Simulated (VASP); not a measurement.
Calculation: LDA (Ceperley-Alder, Perdew-Zunger), VASP's LDA PAW potentials (set 64) (plane waves; VASP).

The input files of a VASP run:

**POSCAR**
```
HgTe
1
    4.5193498451     0.0000000000     0.0000000000
    0.0000000000     4.5649998436     0.0000000000
    0.0000000000     0.0000000000     6.4571995714
Hg Te
2 2
Direct
  0.0000000000   0.0000000000   0.0000000000
  0.5000000000   0.5000000000   0.5000000000
  0.5000000000   0.0000000000   0.2500000000
  0.0000000000   0.5000000000   0.7500000000
```

**INCAR**
```
SYSTEM=HgTe
PREC=Accurate; ENCUT=500; LREAL=.FALSE.
LASPH=.TRUE.
EDIFF=1E-6; NELM=100; ALGO=Normal
LMAXMIX=6
ISMEAR=1; SIGMA=0.1
IBRION=2; NSW=30; ISIF=3
EDIFFG=-0.01
LWAVE=.FALSE.; LCHARG=.FALSE.
LATTICE_CONSTRAINTS=.FALSE. .FALSE. .TRUE.
```

### KPOINTS
```
K-points
0
G
 7 7 5
0 0 0
```

POTCAR, in this order: Hg Te (LDA.64 set). Program: vasp_std.

Output

OSZICAR:
```
       N       E                     dE             d eps       ncg     rms          rms(c)
DAV:   1     0.236511984412E+03    0.23651E+03   -0.15696E+04  2112   0.138E+03
DAV:   2     0.275991712247E+01   -0.23375E+03   -0.22770E+03  2304   0.318E+02
DAV:   3    -0.103483323068E+02   -0.13108E+02   -0.12965E+02  2514   0.741E+01
DAV:   4    -0.105324110036E+02   -0.18408E+00   -0.18396E+00  2652   0.820E+00
DAV:   5    -0.105340674552E+02   -0.16565E-02   -0.16564E-02  2574   0.824E-01    0.116E+01
DAV:   6    -0.100995885671E+02    0.43448E+00   -0.11680E+00  2268   0.128E+01    0.873E+00
DAV:   7    -0.100796005709E+02    0.19988E-01   -0.39466E-01  2250   0.385E+00    0.273E+00
DAV:   8    -0.100714234480E+02    0.81771E-02   -0.55448E-02  2268   0.256E+00    0.950E-01
DAV:   9    -0.100713372230E+02    0.86225E-04   -0.45254E-03  2382   0.687E-01    0.299E-01
DAV:  10    -0.100711855685E+02    0.15165E-03   -0.58636E-04  2420   0.238E-01    0.523E-02
DAV:  11    -0.100711869472E+02   -0.13787E-05   -0.22564E-04  2208   0.132E-01    0.517E-02
DAV:  12    -0.100711842654E+02    0.26818E-05   -0.12860E-05  2400   0.330E-02    0.431E-02
DAV:  13    -0.100711818549E+02    0.24105E-05   -0.91549E-06  2226   0.206E-02    0.185E-02
DAV:  14    -0.100711817746E+02    0.80360E-07   -0.18551E-06  1116   0.124E-02
   1 F= -.10071182E+02 E0= -.10071128E+02  d E =-.100712E+02
       N       E                     dE             d eps       ncg     rms          rms(c)
DAV:   1    -0.100734878724E+02   -0.23060E-02   -0.20681E-01  2124   0.311E+00    0.308E-01
DAV:   2    -0.100722157196E+02    0.12722E-02   -0.48245E-03  2478   0.751E-01    0.111E-01
DAV:   3    -0.100720364237E+02    0.17930E-03   -0.47167E-04  2202   0.172E-01    0.992E-02
DAV:   4    -0.100719884993E+02    0.47924E-04   -0.76032E-05  2340   0.678E-02    0.153E-02
DAV:   5    -0.100719825673E+02    0.59321E-05   -0.24505E-05  2328   0.526E-02    0.139E-02
DAV:   6    -0.100719826328E+02   -0.65526E-07   -0.16529E-06  1264   0.112E-02
   2 F= -.10071983E+02 E0= -.10071929E+02  d E =-.800858E-03
       N       E                     dE             d eps       ncg     rms          rms(c)
DAV:   1    -0.100745664007E+02   -0.25838E-02   -0.31082E-01  2124   0.381E+00    0.379E-01
DAV:   2    -0.100726585921E+02    0.19078E-02   -0.72263E-03  2478   0.917E-01    0.133E-01
DAV:   3    -0.100723875834E+02    0.27101E-03   -0.70788E-04  2196   0.210E-01    0.120E-01
DAV:   4    -0.100723155580E+02    0.72025E-04   -0.11564E-04  2352   0.829E-02    0.182E-02
DAV:   5    -0.100723070451E+02    0.85128E-05   -0.35974E-05  2334   0.637E-02    0.170E-02
DAV:   6    -0.100723071464E+02   -0.10132E-06   -0.25009E-06  1684   0.135E-02
   3 F= -.10072307E+02 E0= -.10072255E+02  d E =-.112537E-02
       N       E                     dE             d eps       ncg     rms          rms(c)
DAV:   1    -0.100723106046E+02   -0.35595E-05   -0.41177E-04  2148   0.140E-01    0.157E-02
DAV:   2    -0.100723082522E+02    0.23525E-05   -0.97919E-06  2406   0.336E-02    0.401E-03
DAV:   3    -0.100723079233E+02    0.32888E-06   -0.86389E-07  1104   0.789E-03
   4 F= -.10072308E+02 E0= -.10072256E+02  d E =-.112615E-02
       N       E                     dE             d eps       ncg     rms          rms(c)
DAV:   1    -0.100727560821E+02   -0.44783E-03   -0.71836E-02  2124   0.183E+00    0.182E-01
DAV:   2    -0.100723100398E+02    0.44604E-03   -0.16920E-03  2478   0.441E-01    0.634E-02
DAV:   3    -0.100722473767E+02    0.62663E-04   -0.16789E-04  2196   0.102E-01    0.573E-02
DAV:   4    -0.100722311401E+02    0.16237E-04   -0.26476E-05  2352   0.403E-02    0.893E-03
DAV:   5    -0.100722291036E+02    0.20365E-05   -0.84587E-06  2262   0.309E-02    0.809E-03
DAV:   6    -0.100722291253E+02   -0.21704E-07   -0.57072E-07  1092   0.653E-03
   5 F= -.10072229E+02 E0= -.10072176E+02  d E =-.104735E-02
       N       E                     dE             d eps       ncg     rms          rms(c)
DAV:   1    -0.100727546195E+02   -0.52552E-03   -0.61810E-02  2136   0.170E+00    0.170E-01
DAV:   2    -0.100723765999E+02    0.37802E-03   -0.14429E-03  2478   0.409E-01    0.582E-02
DAV:   3    -0.100723233782E+02    0.53222E-04   -0.14155E-04  2202   0.942E-02    0.528E-02
DAV:   4    -0.100723094909E+02    0.13887E-04   -0.22376E-05  2346   0.368E-02    0.816E-03
DAV:   5    -0.100723077821E+02    0.17089E-05   -0.71182E-06  2232   0.283E-02    0.745E-03
DAV:   6    -0.100723078004E+02   -0.18329E-07   -0.47931E-07  1074   0.604E-03
   6 F= -.10072308E+02 E0= -.10072256E+02  d E =-.112603E-02
       N       E                     dE             d eps       ncg     rms          rms(c)
DAV:   1    -0.100724797738E+02   -0.17199E-03   -0.11559E-02  2154   0.784E-01    0.910E-02
DAV:   2    -0.100723628218E+02    0.11695E-03   -0.38993E-04  2460   0.222E-01    0.309E-02
DAV:   3    -0.100723473967E+02    0.15425E-04   -0.41261E-05  2226   0.504E-02    0.285E-02
DAV:   4    -0.100723434279E+02    0.39688E-05   -0.64752E-06  2288   0.205E-02    0.446E-03
DAV:   5    -0.100723428674E+02    0.56053E-06   -0.21920E-06  1366   0.161E-02
   7 F= -.10072343E+02 E0= -.10072291E+02  d E =-.350670E-04
```

File OUTCAR:
```
------------------------ aborting loop because EDIFF is reached ----------------------------------------
  FORCE on cell =-STRESS in cart. coord.  units (eV):
  Direction    XX          YY          ZZ          XY          YZ          ZX
  --------------------------------------------------------------------------------------
  Total        0.3343583     -0.0508409     -0.0166348      0.0000000      0.0000000      0.0000000
  in kB        4.0064165     -0.6091963     -0.1993253      0.0000000      0.0000000      0.0000000
  external PRESSURE =       1.0659650 kB  Pullay stress =       0.0000000 kB
  volume of cell :      133.71
      direct lattice vectors                 reciprocal lattice vectors
     4.519349845  0.000000000  0.000000000     0.221270766  0.000000000  0.000000000
     0.000000000  4.564999844  0.000000000     0.000000000  0.219058058  0.000000000
     0.000000000  0.000000000  6.481116772     0.000000000  0.000000000  0.154294396
 POSITION                                       TOTAL-FORCE (eV/Angst)
 -----------------------------------------------------------------------------------
      4.51935      0.00000      6.47428         0.000000      0.000000     -0.004415
      2.25967      2.28250      3.23372         0.000000     -0.000000     -0.004415
      2.25967      0.00000      1.62712         0.000000      0.000000      0.004415
      4.51935      2.28250      4.86768         0.000000      0.000000      0.004415
 -----------------------------------------------------------------------------------
    total drift:                                0.000000     -0.000000      0.000557
  FREE ENERGIE OF THE ION-ELECTRON SYSTEM (eV)
  ---------------------------------------------------
  free  energy   TOTEN  =       -10.0723428674 eV

  energy  without entropy=      -10.0721871828  energy(sigma->0) =      -10.07229097

 reached required accuracy - stopping structural energy minimisation
```
(Selected blocks of OUTCAR.)

**CONTCAR**
```
HgTe
   1.00000000000000
     4.5193498450999998    0.0000000000000000    0.0000000000000000
     0.0000000000000000    4.5649998435999999    0.0000000000000000
     0.0000000000000000    0.0000000000000000    6.4811167719145626
  Hg              Te
     2     2
Direct
     1.0000000000000000    0.0000000000000000    0.9989446486010337
     0.5000000000000000    0.5000000000000000    0.4989446486010338
     0.5000000000000000    0.0000000000000000    0.2510553513989662
     1.0000000000000000    0.5000000000000000    0.7510553513989663
```

The compound is HgTe in the zinc blende structure. This cell is a film held at an in-plane strain of -1 % and +0 %. Symmetry was kept, so distortions that lower it aren't found.
